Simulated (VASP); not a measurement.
Method: optB88-vdW, VASP's PBE PAW potentials (set 64) (plane waves; VASP).

Input for VASP

File KPOINTS:
```
kpoints
0
gamma
  16 16 16
0 0 0
```

### POSCAR
```
Fe
1
   -1.4710440000     1.4414660000     1.4702820000
    1.4710440000    -1.4414660000     1.4702820000
    1.4710440000     1.4414660000    -1.4702820000
Fe
1
Direct
  0.0000000000   0.0000000000   0.0000000000
```

### INCAR
```
! general
SYSTEM   = Fe
PREC     = Accurate
ENCUT    = 400
LREAL    = .FALSE.
LASPH    = .TRUE.

! electronic loop
EDIFF    = 1E-6
NELM     = 100
ALGO     = Normal
LMAXMIX  = 4

! smearing
ISMEAR   = 1
SIGMA    = 0.1

! functional
GGA      = BO
LUSE_VDW = .TRUE.
AGGAC    = 0.0
PARAM1   = 0.1833333333
PARAM2   = 0.22

! spin
ISPIN    = 2
MAGMOM   = 2.5

! ions
ISIF     = 2

! output
LWAVE    = .FALSE.
LCHARG   = .FALSE.
LORBIT   = 10
```

POTCAR, in this order: Fe (PBE.64 set). Program: vasp_std.

Question: Predict the energy per atom (σ→0), cell moment, pressure, band gap (on the k-mesh).

Answer: 
| Item | Result |
|---|---|
| energy per atom (σ→0) | -5.579 eV/atom |
| cell moment | 2.31 μB |
| band gap (on the k-mesh) | none (metal, semimetal or under 0.01 eV) |
| pressure | -16.29 GPa |

File OSZICAR:
```
...
DAV:   8    -0.558431919188E+01    0.27890E-02   -0.11171E-02 27005   0.921E-01    0.133E+00
DAV:   9    -0.557842857534E+01    0.58906E-02   -0.84864E-03 28519   0.749E-01    0.383E-01
DAV:  10    -0.557871005497E+01   -0.28148E-03   -0.24289E-03 24497   0.561E-01    0.151E-01
DAV:  11    -0.557870332950E+01    0.67255E-05   -0.34716E-04 24112   0.252E-01    0.617E-02
DAV:  12    -0.557870798408E+01   -0.46546E-05   -0.13782E-05 24805   0.559E-02    0.194E-02
DAV:  13    -0.557871063937E+01   -0.26553E-05   -0.29972E-06 20711   0.183E-02    0.502E-03
DAV:  14    -0.557871063132E+01    0.80491E-08   -0.22659E-07 11349   0.535E-03
   1 F= -.55787106E+01 E0= -.55786833E+01  d E =-.818923E-04  mag=     2.3095
```

The compound is Fe in the bcc structure. The cell was not relaxed at this level, and its lattice is slightly strained from cubic to orthorhombic. The run is one of a series of settings (AGGAC = 0.0, GGA = BO, LUSE_VDW = .TRUE., PARAM1 = 0.1833333333, PARAM2 = 0.22 against the base run), some of them coarse on purpose.
